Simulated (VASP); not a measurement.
# LiSi (P-6m2) in VASP: notebook, part 2 of 2

VASP 6.6.1. The steps go on from the part before.

## Step 3: Single point, PBE

This run uses another cell than the first one, of 14.26 Å³/atom, 0.716 times its volume.

Contents of INCAR:

```
SYSTEM = LiSi
PREC = Accurate ; ENCUT = 750
EDIFF = 1E-6 ; ISMEAR = 0
SIGMA = 0.1 ; LREAL = .FALSE.
LASPH = .TRUE. ; NELM = 120
ALGO = Normal ; ISIF = 2
LWAVE = .FALSE. ; LCHARG = .FALSE.
GGA = PE ; NBANDS = 10
GGA_COMPAT = .FALSE.
```

Contents of KPOINTS:

```
Automatic mesh
0
G
  24 24 14
  0 0 0
```

Contents of POSCAR:

```
LiSi
1.0
    2.7680542185      0.0000000000      0.0000000000
   -1.3840271092      2.3972052722      0.0000000000
    0.0000000000      0.0000000000      4.2966860067
Li Si
1 1
Direct
    0.6666666667      0.3333333333      0.5000000000
    0.3333333333      0.6666666667      0.0000000000
```

Potentials or basis: VASP PAW PBE potentials, release 64 (Li_sv, Si).

Run with:

```bash
$ cat potpaw_PBE.64/Li_sv/POTCAR potpaw_PBE.64/Si/POTCAR > POTCAR
$ mpirun -np 1 vasp_std > vasp.out
```

OUTCAR:

```text
SYSTEM = LiSi
   PREC = Accurate
   ENCUT = 750
   EDIFF = 1E-6
   ISMEAR = 0
   LREAL = .FALSE.
   LASPH = .TRUE.
   NELM = 120
   ISIF = 2
   GGA = PE

 ion  position               nearest neighbor table
   1  0.667  0.333  0.500-   2 2.68   2 2.68   2 2.68   2 2.68   2 2.68   2 2.68
   2  0.333  0.667  0.000-   1 2.68   1 2.68   1 2.68   1 2.68   1 2.68   1 2.68

  LATTYP: Found a hexagonal cell.
 ALAT       =     2.7680542185
 C/A-ratio  =     1.5522405515

  Lattice vectors:

 A1 = (   2.7680542185,   0.0000000000,   0.0000000000)
 A2 = (  -1.3840271092,   2.3972052722,   0.0000000000)
 A3 = (   0.0000000000,   0.0000000000,   4.2966860067)

Analysis of symmetry for initial positions (statically):
=====================================================================
 Subroutine PRICEL returns:
 Original cell was already a primitive cell.

 Routine SETGRP: Setting up the symmetry group for a
 hexagonal supercell.

 Subroutine GETGRP returns: Found 12 space group operations
 (whereof 12 operations were pure point group operations)
 out of a pool of 24 trial point group operations.

The static configuration has the point symmetry D_3h.

Analysis of symmetry for dynamics (positions and initial velocities):
=====================================================================
 Subroutine PRICEL returns:
 Original cell was already a primitive cell.

 Routine SETGRP: Setting up the symmetry group for a
 hexagonal supercell.

 Subroutine GETGRP returns: Found 12 space group operations
 (whereof 12 operations were pure point group operations)
 out of a pool of 24 trial point group operations.

The dynamic configuration has the point symmetry D_3h.

 Subroutine INISYM returns: Found 12 space group operations
 (whereof 12 operations are pure point group operations),
 and found     1 'primitive' translations

----------------------------------------------------------------------------------------

                                     Primitive cell

  volume of cell :      28.5111

  direct lattice vectors                    reciprocal lattice vectors
     2.768054219  0.000000000  0.000000000     0.361264600  0.208576214  0.000000000
    -1.384027109  2.397205272  0.000000000     0.000000000  0.417152428  0.000000000
     0.000000000  0.000000000  4.296686007     0.000000000  0.000000000  0.232737509

  length of vectors
     2.768054219  2.768054218  4.296686007     0.417152428  0.417152428  0.232737509

  position of ions in fractional coordinates (direct lattice)
     0.666666667  0.333333333  0.500000000
     0.333333333  0.666666667  0.000000000

  ion indices of the primitive-cell ions
   primitive index   ion index
                 1           1
                 2           2

----------------------------------------------------------------------------------------

 KPOINTS: Automatic mesh

Automatic generation of k-mesh.
 Grid dimensions read from file:
 generate k-points for:   24   24   14

 Generating k-lattice:

  Cartesian coordinates                     Fractional coordinates (reciprocal lattice)
     0.015052692  0.008690676  0.000000000     0.041666667  0.000000000  0.000000000
     0.000000000  0.017381351  0.000000000     0.000000000  0.041666667  0.000000000
     0.000000000  0.000000000  0.016624108     0.000000000  0.000000000  0.071428571

  Length of vectors
     0.017381351  0.017381351  0.016624108

  Shift w.r.t. Gamma in fractional coordinates (k-lattice)
     0.000000000  0.000000000  0.000000000

 Subroutine IBZKPT returns following result:
 ===========================================

 Found    488 irreducible k-points:

 Following reciprocal coordinates:
            Coordinates               Weight
  0.000000  0.000000  0.000000      1.000000
  0.041667  0.000000  0.000000      6.000000
  0.083333  0.000000  0.000000      6.000000
  0.125000 -0.000000  0.000000      6.000000
  0.166667 -0.000000  0.000000      6.000000
  0.208333  0.000000  0.000000      6.000000
[... 16 lines left out ...]
  0.416667  0.041667  0.000000     12.000000
  0.458333  0.041667  0.000000     12.000000
 [... further k-points ...]
   k-points           NKPTS =    488   k-points in BZ     NKDIM =    488   number of bands    NBANDS=     10
   number of dos      NEDOS =    301   number of ions     NIONS =      2
   total plane-waves  NPLWV =  31360
   dimension x,y,z NGX =    28 NGY =   28 NGZ =   40
   dimension x,y,z NGXF=    56 NGYF=   56 NGZF=   80
   ions per type =               1   1
   NGX,Y,Z   is equivalent  to a cutoff of  16.82, 16.82, 15.48 a.u.
   NGXF,Y,Z  is equivalent  to a cutoff of  33.63, 33.63, 30.95 a.u.
 SYSTEM =  LiSi
   PREC   = accura    normal or accurate (medium, high low for compatibility)
   ISTART =      0    job   : 0-new  1-cont  2-samecut
   ICHARG =      2    charge: 1-file 2-atom 10-const
   ISPIN  =      1    spin polarized calculation?
   LNONCOLLINEAR =      F non collinear calculations
   LSORBIT =      F    spin-orbit coupling
   LASPH  =      T    aspherical Exc in radial PAW
   ENCUT  =  750.0 eV  55.12 Ry    7.42 a.u.   6.18  6.18  9.59*2*pi/ulx,y,z
   NELM   =    120;   NELMIN=  2; NELMDL= -5     # of ELM steps
   EDIFF  = 0.1E-05   stopping-criterion for ELM
   LREAL  =      F    real-space projection
   EDIFFG = 0.1E-04   stopping-criterion for IOM
   NSW    =      0    number of steps for IOM
   IBRION =     -1    ionic relax: 0-MD 1-quasi-New 2-CG
   NFREE  =      0    steps in history (QN), initial steepest desc. (CG)
   ISIF   =      2    stress and relaxation
   ISYM   =      2    0-nonsym 1-usesym 2-fastsym
   POTIM  = 0.5000    time-step for ionic-motion
   TEBEG  =    0.0;   TEEND  =   0.0 temperature during run
   PSTRESS=    0.0 pullay stress
   NELECT =       7.0000    total number of electrons
   NUPDOWN=      -1.0000    fix difference up-down
   EMIN   =  10.00;   EMAX   =-10.00  energy-range for DOS
   EFERMI =   0.00;   METHOD = LEGACY
   ISMEAR =     0;   SIGMA  =   0.10  broadening in eV -4-tet -1-fermi 0-gaus
   EFERMI_NEDOS =   21; number of points for ismear=-14 and -15
   IALGO  =     38    algorithm
   IMIX   =      4    mixing-type and parameters
     AMIX     =   0.40;   BMIX     =  1.00
     AMIX_MAG =   1.60;   BMIX_MAG =  1.00
  volume/ion in A,a.u.               =      14.26        96.20
  Fermi-wavevector in a.u.,A,eV,Ry     =   1.025108  1.937174 14.297638  1.050847
  Thomas-Fermi vector in A             =   2.158931
   LORBIT       =      0    0 simple, 1 ext, 2 COOP (PROOUT), +10 PAW based schemes
   GGA     = PE    functional components
   LHFCALC =     F    Hartree Fock is set to
   AEXX    =    0.0000 exact exchange contribution
   IVDW    =     0    specifies the selected vdW correction
   LEPSILON=     F    determine dielectric tensor
   LRPA    =     F    only Hartree local field effects (RPA)
 non-spin polarized calculation
 Gauss-broadening in eV      SIGMA  =   0.10
  energy-cutoff  :      750.00
  volume of cell :       28.51
 maximum number of plane-waves:      1357
 NGX is ok and might be reduce to    28
   NGX = 13   NGY = 13   NGZ = 19

 number of electron       7.0000001 magnetization

 Free energy of the ion-electron system (eV)
  ---------------------------------------------------
  ext. energy  EPLUGINS =         0.00000000
  ---------------------------------------------------
  free energy    TOTEN  =        -7.37442340 eV

  energy without entropy =       -7.37127613  energy(sigma->0) =       -7.37284976

 E-fermi :   5.7385     XC(G=0):  -9.6844

 val. band max:        5.7252318778   @ k =   0.3333   0.2083   0.0000
 cond. band min:       5.7401636690   @ k =   0.3750   0.0833   0.1429
 fundamental gap:      0.0149317912
 Fermi energy:         5.7384960088

 k-point     1 :       0.0000    0.0000    0.0000
  band No.  band energies     occupation
      1     -40.0880      2.00000
      2      -5.6034      2.00000
      3       2.2619      2.00000
      4       6.7246      0.00000
      5      15.4700      0.00000
      6      15.4700      0.00000
      7      17.7430      0.00000
      8      17.7430      0.00000
      9      20.3997      0.00000
     10      22.4518      0.00000
[... 287 lines left out ...]
 k-point    24 :       0.4583    0.0417    0.0000
  band No.  band energies     occupation
      1     -40.0496      2.00000
      2      -0.2222      2.00000
      3       1.1535      2.00000
      4       7.2231      0.00000
      5       9.5142      0.00000
      6       9.6989      0.00000
      7      10.3963      0.00000
      8      13.3207      0.00000
      9      15.8218      0.00000
     10      19.3529      0.00000

 [... further k-points ...]

------------------------ aborting loop because EDIFF is reached ----------------------------------------

  FORCE on cell =-STRESS in cart. coord.  units (eV):
  Direction    XX          YY          ZZ          XY          YZ          ZX
  --------------------------------------------------------------------------------------
  -------------------------------------------------------------------------------------
  Total       -0.0179589     -0.0179589     -0.0223536     -0.0000000     -0.0000000      0.0000000
  in kB       -1.0092015     -1.0092015     -1.2561617     -0.0000000     -0.0000000      0.0000000
  external PRESSURE =      -1.0915216 kB  Pullay stress =       0.0000000 kB

 VOLUME and BASIS-vectors are now :
 -----------------------------------------------------------------------------
  energy-cutoff  :      750.00
  volume of cell :       28.51
      direct lattice vectors                 reciprocal lattice vectors
     2.768054219  0.000000000  0.000000000     0.361264600  0.208576214  0.000000000
    -1.384027109  2.397205272  0.000000000     0.000000000  0.417152428  0.000000000
     0.000000000  0.000000000  4.296686007     0.000000000  0.000000000  0.232737509

 POSITION                                       TOTAL-FORCE (eV/Angst)
 -----------------------------------------------------------------------------------
      1.38403      0.79907      2.14834        -0.000000      0.000000      0.000000
     -0.00000      1.59814      0.00000         0.000000     -0.000000      0.000000
 -----------------------------------------------------------------------------------
    total drift:                                0.000000     -0.000000      0.000000

  FREE ENERGIE OF THE ION-ELECTRON SYSTEM (eV)
  ---------------------------------------------------
  free  energy   TOTEN  =        -7.3744234003 eV

  energy  without entropy=       -7.3712761263  energy(sigma->0) =       -7.37284976
```

OSZICAR:

```text
N       E                     dE             d eps       ncg     rms          rms(c)
DAV:   1     0.150818319689E+02    0.15082E+02   -0.36495E+03  9768   0.778E+02
DAV:   2    -0.577520387818E+01   -0.20857E+02   -0.20379E+02 12380   0.132E+02
DAV:   3    -0.735430403890E+01   -0.15791E+01   -0.15717E+01 15146   0.263E+01
DAV:   4    -0.741618904052E+01   -0.61885E-01   -0.61822E-01 13376   0.466E+00
DAV:   5    -0.741708183121E+01   -0.89279E-03   -0.89276E-03 12790   0.510E-01    0.245E+00
DAV:   6    -0.738470138927E+01    0.32380E-01   -0.37189E-02 11398   0.647E-01    0.138E+00
DAV:   7    -0.737485044816E+01    0.98509E-02   -0.27593E-02 11460   0.639E-01    0.156E-01
DAV:   8    -0.737441945053E+01    0.43100E-03   -0.21823E-03 12406   0.248E-01    0.779E-02
DAV:   9    -0.737442606463E+01   -0.66141E-05   -0.15371E-04 14198   0.790E-02    0.464E-02
DAV:  10    -0.737442419137E+01    0.18733E-05   -0.46842E-06 12730   0.151E-02    0.637E-03
DAV:  11    -0.737442340030E+01    0.79107E-06   -0.19515E-07  6858   0.357E-03
   1 F= -.73744234E+01 E0= -.73728498E+01  d E =-.314727E-02
```

stdout:

```text
POSCAR found type information on POSCAR LiSi
 POSCAR found :  2 types and       2 ions
 scaLAPACK will be used
 LDA part: xc-table for (Slater+PW92), standard interpolation
 POSCAR, INCAR and KPOINTS ok, starting setup
 FFT: planning ... GRIDC
 FFT: planning ... GRID_SOFT
 FFT: planning ... GRID
 WAVECAR not read
 entering main loop
```

Run time: 2 min. Hardware: 1 thread of AMD EPYC 7R13 (Zen 3), shared host; peak memory 0.32 GiB.

What came out:

```
Free energy : -7.3744 eV
Pressure    : -0.1 GPa
```

Levels at points of the mesh, in eV from the Fermi level:
| k point | band 1 | band 2 | band 3 | band 4 | band 5 | band 6 |
| --- | --- | --- | --- | --- | --- | --- |
| (0.00, 0.00, 0.00) | -45.83 | -11.34 | -3.48 | 0.99 | 9.73 | 9.73 |
| (0.50, 0.00, 0.00) | -45.79 | -5.80 | -4.83 | 1.55 | 3.81 | 3.82 |
| (0.00, 0.00, 0.50) | -45.83 | -11.17 | -5.08 | 6.55 | 8.27 | 10.03 |
| (0.50, 0.00, 0.50) | -45.79 | -5.24 | -4.69 | -1.43 | 2.28 | 5.68 |

## Step 4: Relaxation of cell and atoms, PBE

This run uses another cell than the first one, of 14.31 Å³/atom, 0.718 times its volume.

Contents of INCAR:

```
ALGO = Normal
EDIFF = 1E-7
EDIFFG = -0.01
ENCUT = 750
GGA = PE
GGA_COMPAT = F
IBRION = 2
ISIF = 3
ISMEAR = 0
LASPH = T
LCHARG = F
LREAL = F
LWAVE = F
NELM = 120
NELMIN = 4
NSW = 100
PREC = Accurate
SIGMA = 0.1
```

Contents of KPOINTS:

```
k-points
0
Gamma
  24 24 14
```

Contents of POSCAR:

```
LiSi
1.0
    2.7575538820      0.0000000000      0.0000000000
   -1.3787769410      2.3881117141      0.0000000000
    0.0000000000      0.0000000000      4.3453143448
Li Si
1 1
Direct
    0.6666666667      0.3333333333      0.5000000000
    0.3333333333      0.6666666667      0.0000000000
```

Run with:

```bash
$ cat potpaw_PBE.64/Li_sv/POTCAR potpaw_PBE.64/Si/POTCAR > POTCAR
$ mpirun -np 1 vasp_std > vasp.out
```

Run time: 3.3 min. Hardware: 1 thread of AMD EPYC 7R13 (Zen 3), shared host; peak memory 0.29 GiB.

The run converged. Its results:

| Quantity | Value |
| --- | --- |
| Free energy | -7.3745 eV |
| Relaxed volume | 14.21 Å³/atom |
| Relaxed cell | a = 2.765 Å, b = 2.765 Å, c = 4.293 Å, α = 90.00°, β = 90.00°, γ = 120.00° |
| Space group after relaxing (to 0.05 Å) | P-6m2 (No. 187) |
| Energy gained by relaxing | 1.0 meV/atom |
| Ionic steps | 3 |
| Pressure after relaxing | 0.0 GPa |

Step by step:
```
step  energy change (eV)  largest force (eV/Å)  pressure (GPa)  volume (Å³)
   1              0.0000                0.0000           -0.31        28.62
   2             -0.0018                0.0000           -0.09        28.50
   3             -0.0021                0.0000            0.04        28.43
```

Final structure:
```
Li Si
1.0
     2.76531    0.00000    0.00000
    -1.38265    2.39483    0.00000
     0.00000    0.00000    4.29293
Li Si
1 1
Direct
  0.66667 0.33333 0.50000
  0.33333 0.66667 0.00000
```

Levels at points of the mesh, in eV from the Fermi level:
```csv
k point,band 1,band 2,band 3,band 4,band 5,band 6
"(0.00, 0.00, 0.00)",-45.82,-11.36,-3.49,0.99,9.76,9.76
"(0.50, 0.00, 0.00)",-45.79,-5.80,-4.84,1.56,3.81,3.83
"(0.00, 0.00, 0.50)",-45.82,-11.18,-5.09,6.55,8.29,10.06
"(0.50, 0.00, 0.50)",-45.79,-5.24,-4.70,-1.44,2.28,5.70
```

## Step 5: The runs side by side

```csv
task,cell,k mesh,gap on the mesh (eV),pressure (GPa),relaxed volume (Å³/atom)
relaxation of cell and atoms,"relaxed from a = 3.043, b = 3.043, c = 4.969 Å, angles 90.0, 90.0, 120.0°, 2 atoms",6 × 6 × 4,none,-0.1,14.25
single point,"a = 2.768, b = 2.768, c = 4.297 Å, angles 90.0, 90.0, 120.0°, 2 atoms",24 × 24 × 14,none,-0.1,-
relaxation of cell and atoms,"relaxed from a = 2.758, b = 2.758, c = 4.345 Å, angles 90.0, 90.0, 120.0°, 2 atoms",24 × 24 × 14,none,0.0,14.21
```

Alike in all rows: level PBE; potentials or basis VASP PAW PBE potentials, release 64 (Li_sv, Si); no spin polarisation; cutoff (eV) 750; smearing gaussian 0.1 eV.

Caveats: some runs use coarse meshes; the volume moved by over 15 % at a fixed basis, so the end points are rough (some runs).

Total energies depend on the potentials used, so only differences within one code and one set of settings carry meaning.
